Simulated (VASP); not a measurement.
VASP runs on NiSi2 (fluorite) share one base input (PBE GGA, plane waves, VASP's PBE PAW potentials (set 64)) and change the settings named in each case.

### INCAR
```
SYSTEM = NiSi2
PREC = Accurate
ENCUT = 400
EDIFF = 1E-6
NELM = 100
ALGO = Normal
LREAL = .FALSE.
LASPH = .TRUE.
ISMEAR = 1
SIGMA = 0.1
GGA = PE
LMAXMIX = 4
LWAVE = .FALSE.
LCHARG = .FALSE.
ISIF = 2
```

### KPOINTS
```
Regular mesh
0
gamma
9 9 9
```

File POSCAR:
```
NiSi2
1.0
  0.0000000000   2.6902320000   2.7503790000
  2.7133950000   0.0000000000   2.7503790000
  2.7133950000   2.6902320000   0.0000000000
Si Ni
2 1
Cartesian
  1.3566975000   1.3451160000   1.3751895000
  4.0700925000   4.0353480000   4.1255685000
  0.0668471992   0.0000000000  -0.0000000000
```

POTCAR, in this order: Si Ni (PBE.64 set). Program: vasp_std.

```json
[
 {"change": "base run", "E(σ→0) (eV/atom)": "-5.7832", "pressure (GPa)": "1.30"},
 {"change": "ENCUT = 520, POTCAR Si_GW Ni (PBE.64 set)", "E(σ→0) (eV/atom)": "-5.7810", "pressure (GPa)": "1.59"},
 {"change": "ENCUT = 800, POTCAR Si_sv_GW Ni (PBE.64 set)", "E(σ→0) (eV/atom)": "-5.7812", "pressure (GPa)": "0.87"},
 {"change": "ENCUT = 520, POTCAR Si Ni_pv (PBE.64 set)", "E(σ→0) (eV/atom)": "-5.7924", "pressure (GPa)": "0.78"},
 {"change": "ENCUT = 520", "E(σ→0) (eV/atom)": "-5.7827", "pressure (GPa)": "1.44"},
 {"change": "ENCUT = 800", "E(σ→0) (eV/atom)": "-5.7826", "pressure (GPa)": "1.45"}
]
```
 Energies of different potentials or functionals have different zeros.

Left out are runs that ran out of time, are held back, or changed the cell or the kind of run, fixed moments of cells without a moment, rows past the twelfth, gaps on odd meshes, pressures of charged cells and columns that move by less than the noise.

The compound is NiSi2 in the fluorite structure. The cell was not relaxed at this level, it is distorted from the ideal structure. The run is not spin-polarised, so no magnetic state was tried.
